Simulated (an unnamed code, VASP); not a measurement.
# Two plane-wave programs on BeGa

POSCAR

```
BeGa
1.0
    2.8585190000      0.0000000000      0.0000000000
    0.0000000000      2.8585190000      0.0000000000
    0.0000000000      0.0000000000      2.8585190000
Be Ga
1 1
Direct
    0.0000000000      0.0000000000      0.0000000000
    0.5000000000      0.5000000000      0.5000000000
```

Contents of INCAR.step1:

```
SYSTEM = BeGa
  PREC = Accurate
  ENCUT = 520
  EDIFF = 1E-5
  ISMEAR = -1
  SIGMA = 0.1
  LREAL = .False.
  LASPH = .True.
  NELM = 60
  ALGO = Normal
  ISIF = 2
  LWAVE = .True.
  GGA = PE
  NBANDS = 14
```

INCAR.step2

```
SYSTEM = BeGa
  PREC = Accurate
  ENCUT = 520
  EDIFF = 1E-6
  ISMEAR = -1
  SIGMA = 0.1
  LREAL = .False.
  LASPH = .True.
  NELM = 60
  ALGO = Normal
  ISIF = 2
  LWAVE = .False.
  LCHARG = .True.
  GGA = PE
  LHFCALC = .True.
  HFSCREEN = 0.2079
  PRECFOCK = Normal
  LELF = .True.
  LVHAR = .True.
  ISTART = 1
  NBANDS = 14
```

Contents of KPOINTS:

```
Automatic mesh
0
Gamma
  4 4 4
  0 0 0
```

Input for the unnamed code:

```yaml
crystal:
  lattice:
    - [2.858519, 0.0, 0.0]
    - [0.0, 2.858519, 0.0]
    - [0.0, 0.0, 2.858519]
  atoms:
    - { symbol: Be, position: [0.0, 0.0, 0.0] }
    - { symbol: Ga, position: [0.5, 0.5, 0.5] }
  symmetry: { tolerance: 0.0003 }
kpoints:
  mp_grid: { grid: [4, 4, 4], shift: [0, 0, 0] }
magnetization:
  spin_polarized: false
scf:
  occupations: { method: fermi_dirac }
hamiltonian:
  pseudopotentials: { kind: paw }
  xc: hse06
basis:
  ecutwfc: 420
  fft_grid_basis: typed
output:
  forces: true
  stress: true
  eigenvalues: true
  bader: true
  populations: true
  elf: true
  write_potential: true
  volumetric_format: npy
  dos:
    e_range: [-12, 8]
    de: 0.05
    projected: { site_lists: { Be: [Be], Ga: [Ga] } }
```

The cell was built by a generator and needn't be a form met in nature.

Alike in both runs: task single point; functional HSE06; k mesh 4 × 4 × 4; no spin polarisation.

|  | VASP | unnamed code |
| --- | --- | --- |
| version | VASP 6.6.1 | unnamed code |
| potentials or method | VASP PAW PBE potentials, release 64 (Be, Ga_d) | PAW plane waves |
| plane-wave cutoff (eV) | 520 | 420 |
| occupations | fermi-dirac, width 0.1 eV | fermi-dirac |
| valence electrons in the cell | 15 | 15 |

|  | VASP | unnamed code | unnamed code less VASP |
| --- | --- | --- | --- |
| pressure (GPa) | 8.6 | 8.4 | -0.19 |

The unnamed code warned: «filled_band_counts_differ_across_k_points».

Caveats: the k mesh is coarse (spacing up to 0.55 Å⁻¹), so the values aren't converged, least of all with exact exchange; the PAW data sets were made with another functional, which shifts forces and pressure a little (VASP).
